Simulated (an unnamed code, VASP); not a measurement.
# Cross-check of BiAs between VASP and the unnamed code

Wanted: the spread between two codes on one cell, functional and k mesh. The cell is generated by rule, not measured, and may not be a known phase. The cell is taken from a series of runs on this material, whose earlier steps may have relaxed, scaled, displaced or heated it; both programs get it as it stands.

Method: plane waves, with VASP 6.6.1 beside it; PBE, in the unnamed code.

The structure was built from a prototype and need not be the compound's stable phase.

### Step 1. Set-up

It takes space group P6_3mc (No. 186, hexagonal). Conventional cell: a = 4.113 Å, b = 4.113 Å, c = 8.389 Å, α = 90.00°, β = 90.00°, γ = 120.00°. Bi has 3 As at 2.82 Å nearest. Nearest to As lie 3 Bi at 2.82 Å. Farther neighbours are not listed.

Coordinates:

```xyz
4
Lattice="4.1130 0.0000 0.0000 -2.0565 3.5620 0.0000 0.0000 0.0000 8.3892" Properties=species:S:1:pos:R:3 pbc="T T T"
Bi    0.0000    0.0000    8.1822
Bi    0.0000    0.0000    3.9876
As    0.0000    2.3747    2.4640
As    2.0565    1.1873    6.6586
```

### Step 2. VASP: zone-centre phonons, PBE

Second derivatives magnify differences that forces hide, and they need a tight electronic threshold.

Lines of VASP's logs that name or quote its potential files are left out.

File INCAR:

```
SYSTEM = BiAs
PREC = Accurate
ENCUT = 500
EDIFF = 1E-08
NELM = 120
ISMEAR = 1
SIGMA = 0.2
LREAL = .FALSE.
ALGO = Normal
GGA = PE
NBANDS = 26
LORBIT = 11
LWAVE = .FALSE.
LCHARG = .FALSE.
ISIF = 2
IBRION = 8
LASPH = .TRUE.
GGA_COMPAT = .FALSE.
KPAR = 2
```

File POSCAR:

```
BiAs
1.0
    4.1130498508      0.0000000000      0.0000000000
   -2.0565249254      3.5620056579      0.0000000000
    0.0000000000      0.0000000000      8.3891721626
Bi As
2 2
Direct
    0.0000000000      0.0000000000      0.9753229405
    0.0000000000      0.0000000000      0.4753229405
    0.3333333333      0.6666666667      0.2937120896
    0.6666666667      0.3333333333      0.7937120896
```

File KPOINTS:

```
Automatic mesh
0
Gamma
12 12 6
0 0 0
```

PAW data sets: Bi_d and As (PBE family, release 64).

Launch:

```bash
$ mpirun -np 2 vasp_std
```

Numbers of over 12 decimals in the logs are rounded to 6 here.

Output:

```text
[banner, memory and clock lines left out]
running    2 mpi-ranks, on    1 nodes
 distrk:  each k-point on    1 cores,    2 groups
 distr:  one band on    1 cores,    1 groups

 POSCAR found type information on POSCAR BiAs
 POSCAR found :  2 types and       4 ions
 LDA part: xc-table for (Slater+PW92), standard interpolation
 POSCAR, INCAR and KPOINTS ok, starting setup
 FFT: planning ... GRIDC
 FFT: planning ... GRID_SOFT
 FFT: planning ... GRID
 WAVECAR not read
 entering main loop
       N       E                     dE             d eps       ncg     rms          rms(c)
DAV:   1     0.367652580789E+03    0.36765E+03   -0.18918E+04  3952   0.159E+03
DAV:   2     0.188427076449E+02   -0.34881E+03   -0.34313E+03  4128   0.406E+02
DAV:   3    -0.160910431229E+02   -0.34934E+02   -0.34294E+02  5026   0.144E+02
DAV:   4    -0.173593805537E+02   -0.12683E+01   -0.12632E+01  4430   0.293E+01
DAV:   5    -0.174118932644E+02   -0.52513E-01   -0.52501E-01  5782   0.589E+00    0.334E+00
DAV:   6    -0.170666718744E+02    0.34522E+00   -0.12075E+00  4754   0.535E+00    0.172E+00
DAV:   7    -0.170769177128E+02   -0.10246E-01   -0.19559E-01  4186   0.176E+00    0.947E-01
DAV:   8    -0.170770147974E+02   -0.97085E-04   -0.29797E-02  4796   0.112E+00    0.173E-01
DAV:   9    -0.170759707158E+02    0.10441E-02   -0.80502E-03  4500   0.532E-01    0.735E-02
DAV:  10    -0.170760786144E+02   -0.10790E-03   -0.85175E-04  4576   0.137E-01    0.527E-02
DAV:  11    -0.170761832169E+02   -0.10460E-03   -0.32770E-04  4124   0.911E-02    0.186E-02
DAV:  12    -0.170761711516E+02    0.12065E-04   -0.53152E-05  4550   0.431E-02    0.111E-02
DAV:  13    -0.170761711922E+02   -0.40558E-07   -0.97116E-06  4926   0.135E-02    0.333E-03
DAV:  14    -0.170761712637E+02   -0.71515E-07   -0.12060E-06  5346   0.762E-03    0.234E-03
DAV:  15    -0.170761714035E+02   -0.13980E-06   -0.23083E-07  3900   0.254E-03    0.169E-03
DAV:  16    -0.170761715762E+02   -0.17273E-06   -0.12476E-07  3698   0.224E-03    0.839E-04
DAV:  17    -0.170761715864E+02   -0.10203E-07   -0.20561E-08  2304   0.138E-03    0.548E-04
DAV:  18    -0.170761715839E+02    0.25693E-08   -0.40264E-09  1976   0.449E-04
   1 F= -.17076172E+02 E0= -.17076679E+02  d E =0.152114E-02
 Linear response reoptimize wavefunctions to high precision
DAV:   1    -0.170761715793E+02    0.45593E-08   -0.39540E-09  2298   0.445E-04
DAV:   2    -0.170761715794E+02   -0.74579E-10   -0.93181E-10  1976   0.232E-04
 Linear response DOF=           4
 Linear response progress:
  Degree of freedom:   1/  4
       N       E                     dE             d eps       ncg     rms          rms(c)
RMM:   1    -0.324339870114E+00   -0.32434E+00    0.19283E-01 29772   0.815E+00
RMM:   2    -0.332193202576E+00   -0.78533E-02   -0.20189E-02 37142   0.998E-01    0.418E-02
RMM:   3    -0.332198866909E+00   -0.56643E-05   -0.18357E-03 42117   0.299E-01    0.261E-02
RMM:   4    -0.331883922663E+00    0.31494E-03   -0.70969E-05 41608   0.911E-02    0.532E-03
RMM:   5    -0.331909793935E+00   -0.25871E-04    0.17739E-05 44678   0.314E-02    0.286E-03
RMM:   6    -0.331938004011E+00   -0.28210E-04    0.10124E-05 42028   0.122E-02    0.797E-04
RMM:   7    -0.331945021078E+00   -0.70171E-05    0.26747E-06 45618   0.538E-03    0.493E-04
RMM:   8    -0.331947767129E+00   -0.27461E-05    0.14965E-06 43225   0.217E-03    0.946E-05
RMM:   9    -0.331945883709E+00    0.18834E-05    0.15374E-06 45570   0.791E-04    0.446E-05
RMM:  10    -0.331945923502E+00   -0.39794E-07    0.11493E-06 45664   0.345E-04    0.143E-05
RMM:  11    -0.331946187599E+00   -0.26410E-06    0.71667E-07 45392   0.179E-04    0.557E-06
RMM:  12    -0.331946303841E+00   -0.11624E-06    0.35908E-07 45109   0.950E-05    0.338E-06
RMM:  13    -0.331946343911E+00   -0.40070E-07    0.16855E-07 45610   0.519E-05    0.578E-07
RMM:  14    -0.331946350047E+00   -0.61358E-08    0.10946E-07 41953   0.279E-05    0.446E-07
RMM:  15    -0.331946364831E+00   -0.14784E-07    0.61979E-08 33931   0.153E-05    0.224E-07
RMM:  16    -0.331946371603E+00   -0.67725E-08    0.33954E-08 30764   0.872E-06    0.152E-07
 first order change of Fermi-energy   0.31589E-05
 force on displaced ion       1 direction 1 :  -4.780   0.000   0.000
 Linear response progress:
  Degree of freedom:   2/  4
       N       E                     dE             d eps       ncg     rms          rms(c)
RMM:   1    -0.353250893634E+00   -0.35325E+00    0.28091E-01  6876   0.845E+00
RMM:   2    -0.360650674280E+00   -0.73998E-02   -0.21886E-02  8602   0.109E+00    0.588E-02
RMM:   3    -0.360483953283E+00    0.16672E-03   -0.21872E-03  9532   0.305E-01    0.390E-02
RMM:   4    -0.360066820908E+00    0.41713E-03    0.10356E-04  9534   0.107E-01    0.159E-02
RMM:   5    -0.360038249831E+00    0.28571E-04    0.10008E-05  9481   0.392E-02    0.762E-03
RMM:   6    -0.360082104677E+00   -0.43855E-04   -0.28516E-05 10053   0.172E-02    0.151E-03
RMM:   7    -0.360097393262E+00   -0.15289E-04   -0.17893E-05 10125   0.715E-03    0.763E-04
RMM:   8    -0.360106951966E+00   -0.95587E-05   -0.81324E-07 10134   0.316E-03    0.303E-04
RMM:   9    -0.360110203027E+00   -0.32511E-05   -0.75212E-07  8854   0.146E-03    0.741E-05
RMM:  10    -0.360110244447E+00   -0.41421E-07    0.29799E-06 10352   0.682E-04    0.334E-05
RMM:  11    -0.360110596693E+00   -0.35225E-06    0.20026E-06  9528   0.293E-04    0.133E-05
RMM:  12    -0.360110934864E+00   -0.33817E-06   -0.12604E-07 10596   0.138E-04    0.710E-06
RMM:  13    -0.360110776991E+00    0.15787E-06    0.17562E-06  9294   0.707E-05    0.273E-06
RMM:  14    -0.360110936303E+00   -0.15931E-06    0.16163E-07 10640   0.347E-05    0.176E-06
RMM:  15    -0.360110950453E+00   -0.14150E-07    0.30900E-07  9198   0.185E-05    0.528E-07
RMM:  16    -0.360110974781E+00   -0.24328E-07    0.10684E-07 10117   0.969E-06    0.264E-07
RMM:  17    -0.360110969670E+00    0.51108E-08    0.15610E-07  6987   0.501E-06    0.229E-07
RMM:  18    -0.360110986664E+00   -0.16994E-07    0.47172E-08  6777   0.321E-06    0.386E-08
 first order change of Fermi-energy  -0.15747E+00
 force on displaced ion       1 direction 3 :  -0.000  -0.000  -7.853
 Linear response progress:
  Degree of freedom:   3/  4
       N       E                     dE             d eps       ncg     rms          rms(c)
RMM:   1    -0.444122614804E-01   -0.44412E-01    0.48655E-02 45066   0.887E-01
RMM:   2    -0.426729721171E-01    0.17393E-02   -0.17660E-03 35137   0.244E-01    0.504E-02
RMM:   3    -0.428193224642E-01   -0.14635E-03   -0.27517E-04 42349   0.771E-02    0.276E-02
RMM:   4    -0.429494435625E-01   -0.13012E-03   -0.37539E-05 41652   0.409E-02    0.431E-03
RMM:   5    -0.429581651532E-01   -0.87216E-05   -0.41252E-06 44423   0.122E-02    0.212E-03
RMM:   6    -0.429531155489E-01    0.50496E-05   -0.20526E-06 42676   0.468E-03    0.488E-04
RMM:   7    -0.429530926413E-01    0.22908E-07   -0.17901E-07 45211   0.117E-03    0.150E-04
RMM:   8    -0.429535333449E-01   -0.44070E-06    0.19489E-07 43227   0.443E-04    0.328E-05
RMM:   9    -0.429533695537E-01    0.16379E-06    0.66494E-07 45107   0.138E-04    0.109E-05
RMM:  10    -0.429533670444E-01    0.25093E-08   -0.59432E-08 43790   0.497E-05    0.270E-06
 first order change of Fermi-energy  -0.16752E-04
 force on displaced ion       3 direction 1 :  -5.067  -0.001   0.000
 Linear response progress:
  Degree of freedom:   4/  4
       N       E                     dE             d eps       ncg     rms          rms(c)
RMM:   1    -0.575366391555E-01   -0.57537E-01    0.53580E-02 10559   0.933E-01
RMM:   2    -0.547808908883E-01    0.27557E-02   -0.26125E-03  8127   0.285E-01    0.512E-02
RMM:   3    -0.546885344151E-01    0.92356E-04   -0.20090E-04  8589   0.112E-01    0.284E-02
RMM:   4    -0.546587903634E-01    0.29744E-04   -0.64880E-05  9309   0.553E-02    0.110E-02
RMM:   5    -0.546671175351E-01   -0.83272E-05   -0.11919E-05  9985   0.197E-02    0.547E-03
RMM:   6    -0.546745019746E-01   -0.73844E-05   -0.34036E-06  9019   0.911E-03    0.118E-03
RMM:   7    -0.546749784107E-01   -0.47644E-06    0.32998E-07  9806   0.300E-03    0.502E-04
RMM:   8    -0.546752484298E-01   -0.27002E-06    0.10969E-07  8501   0.147E-03    0.127E-04
RMM:   9    -0.546753181979E-01   -0.69768E-07    0.51927E-07  9880   0.553E-04    0.742E-05
RMM:  10    -0.546752347465E-01    0.83451E-07   -0.14788E-07  9350   0.188E-04    0.211E-05
RMM:  11    -0.546752397285E-01   -0.49820E-08   -0.23713E-07  9789   0.728E-05    0.634E-06
RMM:  12    -0.546752479787E-01   -0.82501E-08   -0.65744E-09  9463   0.297E-05    0.249E-06
 first order change of Fermi-energy   0.15754E+00
 force on displaced ion       3 direction 3 :   0.000  -0.000  -7.226
 Linear response finished
```

OUTCAR, selected parts (step 2):

```text
ion  position               nearest neighbor table
   1  0.000  0.000  0.975-   4 2.82   4 2.82   4 2.82
   2  0.000  0.000  0.475-   3 2.82   3 2.82   3 2.82
   3  0.333  0.667  0.294-   2 2.82   2 2.82   2 2.82
   4  0.667  0.333  0.794-   1 2.82   1 2.82   1 2.82

  LATTYP: Found a hexagonal cell.
 ALAT       =     4.1130498508
 C/A-ratio  =     2.0396475771

 Subroutine GETGRP returns: Found 12 space group operations
 (whereof  6 operations were pure point group operations)

The static configuration has the point symmetry C_3v.
 The point group associated with its full space group is C_6v.

 Found     76 irreducible k-points:

   k-points           NKPTS =     76   k-points in BZ     NKDIM =     76   number of bands    NBANDS=     26

   dimension x,y,z NGX =    30 NGY =   30 NGZ =   64
   dimension x,y,z NGXF=    60 NGYF=   60 NGZF=  128

   ENCUT  =  500.0 eV  36.75 Ry    6.06 a.u.   7.50  7.50 15.30*2*pi/ulx,y,z

   NELECT =      40.0000    total number of electrons

 k-points in reciprocal lattice and weights: Automatic mesh
   0.00000000  0.00000000  0.00000000       0.001
   0.08333333  0.00000000  0.00000000       0.007
   0.16666667  0.00000000  0.00000000       0.007
   0.25000000  0.00000000  0.00000000       0.007
   0.33333333  0.00000000  0.00000000       0.007
   0.41666667  0.00000000  0.00000000       0.007
   0.50000000  0.00000000  0.00000000       0.003
   0.08333333  0.08333333  0.00000000       0.007
   0.16666667  0.08333333  0.00000000       0.014
[...]
0.33333333  0.25000000  0.50000000       0.014
   0.33333333  0.33333333  0.50000000       0.002

 average (electrostatic) potential at core
       1-105.9983       2-105.9983       3 -49.5005       4 -49.5005

  Total        0.0294835      0.0294835      0.0357993      0.0000000      0.0000000      0.0000000
  in kB        0.3843362      0.3843362      0.4666672      0.0000000      0.0000000      0.0000000
  external PRESSURE =       0.4117799 kB  Pullay stress =       0.0000000 kB

  energy-cutoff  :      500.00
  volume of cell :      122.91
      direct lattice vectors                 reciprocal lattice vectors
     4.113049851  0.000000000  0.000000000     0.243128587  0.140370355  0.000000000
    -2.056524925  3.562005658  0.000000000     0.000000000  0.280740711  0.000000000
     0.000000000  0.000000000  8.389172163     0.000000000  0.000000000  0.119201273

 POSITION                                       TOTAL-FORCE (eV/Angst)
 -----------------------------------------------------------------------------------
      0.00000      0.00000      8.18215         0.000000     -0.000000      0.022519
      0.00000      0.00000      3.98757        -0.000000      0.000000      0.022519
     -0.00000      2.37467      2.46400        -0.000000     -0.000000     -0.022519
      2.05652      1.18734      6.65859         0.000000      0.000000     -0.022519
 -----------------------------------------------------------------------------------
    total drift:                               -0.000000     -0.000000     -0.000887

 Eigenvectors and eigenvalues of the dynamical matrix
 ----------------------------------------------------

   1 f  =    5.763675 THz    36.214235 2PiTHz  192.255490 cm-1    23.836632 meV
             X         Y         Z           dx          dy          dz
      0.000000  0.000000  8.182152    -0.000000   -0.000000   -0.353655
      0.000000  0.000000  3.987566     0.000000    0.000000    0.353655
     -0.000000  2.374670  2.464001    -0.000000   -0.000000   -0.612313
      2.056525  1.187335  6.658587     0.000000    0.000000    0.612313

   2 f  =    5.395258 THz    33.899405 2PiTHz  179.966433 cm-1    22.312984 meV
             X         Y         Z           dx          dy          dz
      0.000000  0.000000  8.182152    -0.000000    0.000000    0.362974
      0.000000  0.000000  3.987566     0.000000   -0.000000    0.362974
     -0.000000  2.374670  2.464001    -0.000000    0.000000   -0.606836
      2.056525  1.187335  6.658587     0.000000   -0.000000   -0.606836

   3 f  =    4.746224 THz    29.821407 2PiTHz  158.317001 cm-1    19.628798 meV
             X         Y         Z           dx          dy          dz
      0.000000  0.000000  8.182152    -0.000001    0.336704    0.000000
      0.000000  0.000000  3.987566     0.000001   -0.336704   -0.000000
     -0.000000  2.374670  2.464001    -0.000002    0.621796    0.000000
      2.056525  1.187335  6.658587     0.000002   -0.621796    0.000000

   4 f  =    4.746224 THz    29.821407 2PiTHz  158.317001 cm-1    19.628798 meV
             X         Y         Z           dx          dy          dz
      0.000000  0.000000  8.182152    -0.336704   -0.000001   -0.000000
      0.000000  0.000000  3.987566     0.336704    0.000001   -0.000000
     -0.000000  2.374670  2.464001    -0.621796   -0.000002    0.000000
      2.056525  1.187335  6.658587     0.621796    0.000002    0.000000

   5 f  =    4.590844 THz    28.845124 2PiTHz  153.134076 cm-1    18.986197 meV
             X         Y         Z           dx          dy          dz
      0.000000  0.000000  8.182152    -0.000003   -0.363865   -0.000000
      0.000000  0.000000  3.987566    -0.000003   -0.363865    0.000000
     -0.000000  2.374670  2.464001     0.000005    0.606302   -0.000000
      2.056525  1.187335  6.658587     0.000005    0.606302   -0.000000

   6 f  =    4.590844 THz    28.845124 2PiTHz  153.134076 cm-1    18.986197 meV
             X         Y         Z           dx          dy          dz
      0.000000  0.000000  8.182152     0.363865   -0.000003   -0.000000
      0.000000  0.000000  3.987566     0.363865   -0.000003    0.000000
     -0.000000  2.374670  2.464001    -0.606302    0.000005   -0.000000
      2.056525  1.187335  6.658587    -0.606302    0.000005   -0.000000

   7 f  =    1.784267 THz    11.210878 2PiTHz   59.516728 cm-1     7.379131 meV
             X         Y         Z           dx          dy          dz
      0.000000  0.000000  8.182152     0.000000   -0.000000    0.612313
      0.000000  0.000000  3.987566    -0.000000    0.000000   -0.612313
     -0.000000  2.374670  2.464001    -0.000000    0.000000   -0.353655
      2.056525  1.187335  6.658587     0.000000   -0.000000    0.353655

   8 f  =    0.797563 THz     5.011239 2PiTHz   26.603853 cm-1     3.298456 meV
             X         Y         Z           dx          dy          dz
      0.000000  0.000000  8.182152    -0.000010    0.621796   -0.000000
      0.000000  0.000000  3.987566     0.000010   -0.621796   -0.000000
     -0.000000  2.374670  2.464001     0.000006   -0.336704   -0.000000
      2.056525  1.187335  6.658587    -0.000006    0.336704   -0.000000

   9 f  =    0.797563 THz     5.011239 2PiTHz   26.603853 cm-1     3.298456 meV
             X         Y         Z           dx          dy          dz
      0.000000  0.000000  8.182152    -0.621796   -0.000010    0.000000
      0.000000  0.000000  3.987566     0.621796    0.000010    0.000000
     -0.000000  2.374670  2.464001     0.336704    0.000006    0.000000
      2.056525  1.187335  6.658587    -0.336704   -0.000006    0.000000

  10 f/i=    0.002450 THz     0.015395 2PiTHz    0.081729 cm-1     0.010133 meV
             X         Y         Z           dx          dy          dz
      0.000000  0.000000  8.182152     0.000000    0.000000   -0.606836
      0.000000  0.000000  3.987566     0.000000    0.000000   -0.606836
     -0.000000  2.374670  2.464001     0.000000    0.000000   -0.362974
      2.056525  1.187335  6.658587     0.000000    0.000000   -0.362974

  11 f/i=    0.004657 THz     0.029261 2PiTHz    0.155342 cm-1     0.019260 meV
             X         Y         Z           dx          dy          dz
      0.000000  0.000000  8.182152     0.317357   -0.516611   -0.000000
      0.000000  0.000000  3.987566     0.317357   -0.516611   -0.000000
     -0.000000  2.374670  2.464001     0.190458   -0.310038   -0.000000
      2.056525  1.187335  6.658587     0.190458   -0.310038   -0.000000

  12 f/i=    0.004657 THz     0.029261 2PiTHz    0.155342 cm-1     0.019260 meV
             X         Y         Z           dx          dy          dz
      0.000000  0.000000  8.182152    -0.516611   -0.317357   -0.000000
      0.000000  0.000000  3.987566    -0.516611   -0.317357   -0.000000
     -0.000000  2.374670  2.464001    -0.310038   -0.190458   -0.000000
      2.056525  1.187335  6.658587    -0.310038   -0.190458   -0.000000

 ELASTIC MODULI CONTR FROM IONIC RELAXATION (kBar)
 Direction    XX          YY          ZZ          XY          YZ          ZX
 --------------------------------------------------------------------------------
 XX        -208.7734      1.4090   -212.5786     -0.0000     -0.0000      0.0000
 YY           1.4090   -208.7734   -212.5786      0.0000      0.0000     -0.0000
 ZZ        -212.5786   -212.5786   -435.8476     -0.0000      0.0000      0.0000
 XY          -0.0000      0.0000     -0.0000   -105.0912     -0.0000      0.0000
 YZ          -0.0000      0.0000      0.0000     -0.0000   -287.4278     -0.0000
 ZX           0.0000     -0.0000      0.0000      0.0000     -0.0000   -314.8151
 --------------------------------------------------------------------------------
```

(Continued in part 2 of 2.)

[Lines on the potential files, build, host, timing and source positions are cut from VASP's logs without a mark.]

[Logs are printed without paths, hosts, clocks, repeated set-up lines and the standing remarks that a program may print on its own settings, such as how far it seeks lower states.]

[Hosts, paths, dates, database ids (printed as entryN), source tags and the programs' standing remarks are cut or masked in the printed files.]

[VASP runs that did not converge can be left out without a line of their own.]
